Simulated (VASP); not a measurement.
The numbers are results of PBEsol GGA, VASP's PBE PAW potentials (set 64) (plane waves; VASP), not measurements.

A VASP calculation is set up with these files.

KPOINTS:
```
kpoints
0
Gamma
  8 8 8
```

INCAR:
```
SYSTEM = AlPt3
PREC = Accurate
ENCUT = 400
EDIFF = 1E-6
NELM = 100
ALGO = Normal
LREAL = .FALSE.
LASPH = .TRUE.
ISMEAR = 1
SIGMA = 0.1
GGA = PS
LMAXMIX = 6
LWAVE = .FALSE.
LCHARG = .FALSE.
IBRION = 2
ISIF = 3
NSW = 60
EDIFFG = -0.01
```

File POSCAR:
```
AlPt3
1
    3.9525000000     0.0000000000     0.0000000000
    0.0000000000     3.9525000000     0.0000000000
    0.0000000000     0.0000000000     3.9525000000
Pt Al
3 1
Direct
  0.0000000000   0.0000000000   0.0000000000
  0.5000000000   0.5000000000   0.0000000000
  0.5000000000   0.0000000000   0.5000000000
  0.0000000000   0.5000000000   0.5000000000
```

POTCAR, in this order: Pt Al (PBE.64 set). Program: vasp_std.

The run wrote:

**OSZICAR**
```
       N       E                     dE             d eps       ncg     rms          rms(c)
DAV:   1     0.143093651817E+03    0.14309E+03   -0.13383E+04  1456   0.121E+03
DAV:   2    -0.232073611202E+02   -0.16630E+03   -0.15592E+03  1636   0.266E+02
DAV:   3    -0.294378475891E+02   -0.62305E+01   -0.59727E+01  1676   0.467E+01
DAV:   4    -0.295293528349E+02   -0.91505E-01   -0.91097E-01  1520   0.597E+00
DAV:   5    -0.295308344724E+02   -0.14816E-02   -0.14814E-02  1656   0.736E-01    0.184E+01
DAV:   6    -0.278102226725E+02    0.17206E+01   -0.63403E+00  1516   0.190E+01    0.825E+00
DAV:   7    -0.276938972213E+02    0.11633E+00   -0.14078E-01  1424   0.241E+00    0.429E+00
DAV:   8    -0.276562950227E+02    0.37602E-01   -0.54939E-02  1548   0.146E+00    0.524E-01
DAV:   9    -0.276558113879E+02    0.48363E-03   -0.21271E-03  1516   0.303E-01    0.880E-02
DAV:  10    -0.276557681052E+02    0.43283E-04   -0.18933E-04  1604   0.984E-02    0.222E-02
DAV:  11    -0.276557688551E+02   -0.74995E-06   -0.69099E-06  1452   0.203E-02
   1 F= -.27655769E+02 E0= -.27655588E+02  d E =-.276558E+02
       N       E                     dE             d eps       ncg     rms          rms(c)
DAV:   1    -0.380604575492E+02   -0.10405E+02   -0.22911E+02  1412   0.133E+02    0.350E+01
DAV:   2    -0.273963914156E+02    0.10664E+02   -0.34902E+01  1420   0.458E+01    0.437E+00
DAV:   3    -0.269645261314E+02    0.43187E+00   -0.14372E+00  1572   0.886E+00    0.231E+00
DAV:   4    -0.268994117722E+02    0.65114E-01   -0.16198E-01  1476   0.220E+00    0.109E+00
DAV:   5    -0.269001521967E+02   -0.74042E-03   -0.31886E-02  1544   0.108E+00    0.493E-01
DAV:   6    -0.269028625746E+02   -0.27104E-02   -0.30939E-03  1484   0.323E-01    0.121E-01
DAV:   7    -0.269032825826E+02   -0.42001E-03   -0.25951E-04  1564   0.864E-02    0.330E-02
DAV:   8    -0.269033258018E+02   -0.43219E-04   -0.21923E-05  1440   0.318E-02    0.836E-03
DAV:   9    -0.269033260894E+02   -0.28758E-06   -0.22603E-06  1112   0.101E-02
   2 F= -.26903326E+02 E0= -.26903977E+02  d E =0.752443E+00
       N       E                     dE             d eps       ncg     rms          rms(c)
DAV:   1    -0.339453465534E+02   -0.70420E+01   -0.10915E+02  1408   0.925E+01    0.164E+01
DAV:   2    -0.279139284435E+02    0.60314E+01   -0.22238E+01  1424   0.389E+01    0.105E+01
DAV:   3    -0.278384262317E+02    0.75502E-01   -0.52502E-01  1412   0.451E+00    0.650E+00
DAV:   4    -0.278196339911E+02    0.18792E-01   -0.15308E-01  1480   0.208E+00    0.727E-01
DAV:   5    -0.278204632345E+02   -0.82924E-03   -0.10223E-02  1456   0.615E-01    0.211E-01
DAV:   6    -0.278202915128E+02    0.17172E-03   -0.11900E-03  1492   0.276E-01    0.112E-01
DAV:   7    -0.278203287734E+02   -0.37261E-04   -0.38911E-05  1616   0.424E-02    0.570E-02
DAV:   8    -0.278203262855E+02    0.24879E-05   -0.88394E-06  1468   0.190E-02    0.117E-02
DAV:   9    -0.278203263013E+02   -0.15813E-07   -0.21124E-07   724   0.359E-03
   3 F= -.27820326E+02 E0= -.27820645E+02  d E =-.164557E+00
       N       E                     dE             d eps       ncg     rms          rms(c)
DAV:   1    -0.278222778665E+02   -0.19516E-02   -0.28669E-02  1408   0.149E+00    0.266E-01
DAV:   2    -0.278206803267E+02    0.15975E-02   -0.60849E-03  1428   0.628E-01    0.914E-02
DAV:   3    -0.278206541720E+02    0.26155E-04   -0.11072E-04  1424   0.720E-02    0.518E-02
DAV:   4    -0.278206500617E+02    0.41103E-05   -0.37736E-05  1488   0.329E-02    0.127E-02
DAV:   5    -0.278206514517E+02   -0.13900E-05   -0.23575E-06  1172   0.936E-03    0.396E-03
DAV:   6    -0.278206516789E+02   -0.22723E-06   -0.39721E-07   724   0.501E-03
   4 F= -.27820652E+02 E0= -.27821001E+02  d E =-.164883E+00
       N       E                     dE             d eps       ncg     rms          rms(c)
DAV:   1    -0.278211868117E+02   -0.53536E-03   -0.95187E-03  1408   0.860E-01    0.154E-01
DAV:   2    -0.278206554581E+02    0.53135E-03   -0.20357E-03  1428   0.363E-01    0.537E-02
DAV:   3    -0.278206470728E+02    0.83853E-05   -0.37514E-05  1424   0.420E-02    0.304E-02
DAV:   4    -0.278206464039E+02    0.66896E-06   -0.12852E-05  1492   0.192E-02    0.737E-03
DAV:   5    -0.278206470264E+02   -0.62251E-06   -0.76345E-07   792   0.551E-03
   5 F= -.27820647E+02 E0= -.27821012E+02  d E =-.164878E+00
       N       E                     dE             d eps       ncg     rms          rms(c)
DAV:   1    -0.278221555082E+02   -0.15091E-02   -0.27099E-02  1408   0.145E+00    0.262E-01
DAV:   2    -0.278206173359E+02    0.15382E-02   -0.61201E-03  1432   0.628E-01    0.966E-02
DAV:   3    -0.278205824937E+02    0.34842E-04   -0.12195E-04  1412   0.776E-02    0.540E-02
DAV:   4    -0.278205730510E+02    0.94427E-05   -0.40832E-05  1484   0.338E-02    0.126E-02
DAV:   5    -0.278205731209E+02   -0.69898E-07   -0.27243E-06  1196   0.105E-02
   6 F= -.27820573E+02 E0= -.27820911E+02  d E =0.739055E-04
       N       E                     dE             d eps       ncg     rms          rms(c)
DAV:   1    -0.278213647681E+02   -0.79172E-03   -0.12184E-02  1408   0.973E-01    0.174E-01
DAV:   2    -0.278206791787E+02    0.68559E-03   -0.26261E-03  1432   0.413E-01    0.604E-02
DAV:   3    -0.278206676641E+02    0.11515E-04   -0.48311E-05  1424   0.477E-02    0.342E-02
DAV:   4    -0.278206662529E+02    0.14112E-05   -0.16547E-05  1484   0.218E-02    0.836E-03
DAV:   5    -0.278206669804E+02   -0.72745E-06   -0.10032E-06   928   0.624E-03
   7 F= -.27820667E+02 E0= -.27821023E+02  d E =-.199540E-04
```

OUTCAR:
```
------------------------ aborting loop because EDIFF is reached ----------------------------------------
  FORCE on cell =-STRESS in cart. coord.  units (eV):
  Direction    XX          YY          ZZ          XY          YZ          ZX
  --------------------------------------------------------------------------------------
  Total        0.0039418      0.0039418      0.0039418     -0.0000000     -0.0000000     -0.0000000
  in kB        0.1087893      0.1087893      0.1087893     -0.0000000     -0.0000000     -0.0000000
  external PRESSURE =       0.1087893 kB  Pullay stress =       0.0000000 kB
  volume of cell :       58.05
      direct lattice vectors                 reciprocal lattice vectors
     3.872049658 -0.000000000 -0.000000000     0.258261151  0.000000000  0.000000000
    -0.000000000  3.872049658  0.000000000     0.000000000  0.258261151  0.000000000
    -0.000000000 -0.000000000  3.872049658     0.000000000 -0.000000000  0.258261151
  FREE ENERGIE OF THE ION-ELECTRON SYSTEM (eV)
  ---------------------------------------------------
  free  energy   TOTEN  =       -27.8206669804 eV

  energy  without entropy=      -27.8217341345  energy(sigma->0) =      -27.82102270

 reached required accuracy - stopping structural energy minimisation
```
(Selected blocks of OUTCAR.)

CONTCAR:
```
AlPt3
   1.00000000000000
     3.8720496579941863   -0.0000000000000000   -0.0000000000000000
    -0.0000000000000000    3.8720496579941863    0.0000000000000000
    -0.0000000000000000   -0.0000000000000000    3.8720496579941863
  Pt              Al
     3     1
Direct
     0.0000000000000000    0.0000000000000000    0.0000000000000000
     0.5000000000000000    0.5000000000000000    0.0000000000000000
     0.5000000000000000    0.0000000000000000    0.5000000000000000
     0.0000000000000000    0.5000000000000000    0.5000000000000000
```

OUTCAR:
```
 val. band max:       10.9761353761   @ k =   0.1250   0.1250   0.0000

 cond. band min:      11.0116094866   @ k =   0.5000   0.1250   0.1250


 Fermi energy:        10.9998872499

 k-point     1 :       0.0000    0.0000    0.0000
  band No.  band energies     occupation
      1       0.1329      2.00000
      2       3.4962      2.00000
      3       4.8907      2.00000
      4       4.8907      2.00000
      5       4.8907      2.00000
      6       4.8987      2.00000
      7       4.8987      2.00000
      8       8.4617      2.00000
      9       8.4617      2.00000
     10       8.4617      2.00000
     11      10.0611      2.00000
     12      10.0611      2.00000
     13      11.1272     -0.07024
     14      11.1417     -0.06221
     15      11.1417     -0.06221
     16      11.1417     -0.06221
     17      11.6320     -0.00000
     18      11.6320     -0.00000
     19      11.6320     -0.00000
     20      17.2819      0.00000

 k-point     2 :       0.1250    0.0000    0.0000
  band No.  band energies     occupation
      1       0.3312      2.00000
      2       3.6298      2.00000
      3       4.8595      2.00000
      4       4.9493      2.00000
      5       4.9896      2.00000
      6       4.9896      2.00000
      7       5.0767      2.00000
      8       8.2824      2.00000
      9       8.2824      2.00000
     10       8.3590      2.00000
     11       9.7648      2.00000
     12      10.0649      2.00000
     13      10.4785      2.00000
     14      10.4785      2.00000
     15      10.5368      2.00000
     16      10.9333      1.89492
     17      11.6326     -0.00000
     18      12.4399     -0.00000
     19      12.4399     -0.00000
     20      17.0421      0.00000

 k-point     3 :       0.2500    0.0000    0.0000
  band No.  band energies     occupation
      1       0.9085      2.00000
      2       3.9589      2.00000
      3       4.6917      2.00000
      4       5.1054      2.00000
      5       5.2684      2.00000
...
```

Energy and stress use the plane-wave basis of the starting cell. Unless said otherwise, spin-orbit coupling is left out, though it shifts the bands of the heavy elements here.

The structure was generated: AlPt3 was put into an ordered model structure (Pm-3m), which need not be its known phase. This run relaxes it. Symmetry was kept, so distortions that lower it aren't found. The electron count is odd and the run is not spin-polarised, which forces a metal.
